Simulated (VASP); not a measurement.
OSZICAR of a VASP run on GeTe (relaxed from the alpha-GeTe structure, space group R3m):

File OSZICAR:
```
       N       E                     dE             d eps       ncg     rms          rms(c)
DAV:   1     0.794740155216E+02    0.79474E+02   -0.92328E+03  1250   0.243E+03
DAV:   2    -0.283989062930E+02   -0.10787E+03   -0.10571E+03  1286   0.457E+02
DAV:   3    -0.413032072191E+02   -0.12904E+02   -0.12779E+02  1556   0.112E+02
DAV:   4    -0.416849797032E+02   -0.38177E+00   -0.38170E+00  1352   0.204E+01
DAV:   5    -0.416945327617E+02   -0.95531E-02   -0.95530E-02  1598   0.371E+00    0.491E+00
DAV:   6    -0.392937634915E+02    0.24008E+01   -0.35462E-01  1280   0.891E+00    0.355E+00
DAV:   7    -0.392875655304E+02    0.61980E-02   -0.66584E-01  1250   0.986E+00    0.120E+00
DAV:   8    -0.393367773231E+02   -0.49212E-01   -0.56019E-01  1232   0.734E+00    0.254E-01
DAV:   9    -0.393510307785E+02   -0.14253E-01   -0.20462E-02  1352   0.114E+00    0.229E-01
DAV:  10    -0.393512537383E+02   -0.22296E-03   -0.25050E-04  1682   0.157E-01    0.272E-01
DAV:  11    -0.393518436381E+02   -0.58990E-03   -0.12703E-03  1244   0.208E-01    0.309E-01
DAV:  12    -0.393515937192E+02    0.24992E-03   -0.78059E-03  1232   0.550E-01    0.285E-01
DAV:  13    -0.393529346488E+02   -0.13409E-02   -0.81364E-04  1232   0.228E-01    0.240E-01
DAV:  14    -0.393530678942E+02   -0.13325E-03   -0.31224E-05  1514   0.494E-02    0.225E-01
DAV:  15    -0.393532520652E+02   -0.18417E-03   -0.28223E-04  1262   0.136E-01    0.135E-01
DAV:  16    -0.393532628283E+02   -0.10763E-04   -0.14822E-04  1244   0.763E-02    0.526E-02
DAV:  17    -0.393532752649E+02   -0.12437E-04   -0.21636E-05  1280   0.418E-02    0.573E-02
DAV:  18    -0.393532837402E+02   -0.84752E-05   -0.22497E-06  1328   0.158E-02    0.621E-02
DAV:  19    -0.393532827282E+02    0.10120E-05   -0.59866E-07   814   0.778E-03    0.570E-02
DAV:  20    -0.393532845506E+02   -0.18224E-05   -0.79710E-07   856   0.914E-03    0.447E-02
DAV:  21    -0.393532847877E+02   -0.23705E-06   -0.24060E-07   616   0.505E-03
   1 F= -.39353285E+02 E0= -.39353285E+02  d E =-.393533E+02
```

### Question
Which electronic solver shows in the log?

### Answer
It is blocked Davidson (ALGO = Normal, or the opening steps of other solvers). The INCAR had ALGO = Normal.

### Question
Can the final energy be trusted as converged?

### Answer
Self-consistency was reached. It stopped with EDIFF = 1E-6, NELM = 100, NSW = 60 and EDIFFG = -0.01 after 1 ionic step (r2SCAN meta-GGA, plane waves, VASP's PBE PAW potentials (set 64)).

The structure is alpha-GeTe (R3m), the rhombohedral phase that GeTe has at room temperature. It was relaxed first. The start is the result of an earlier pass.
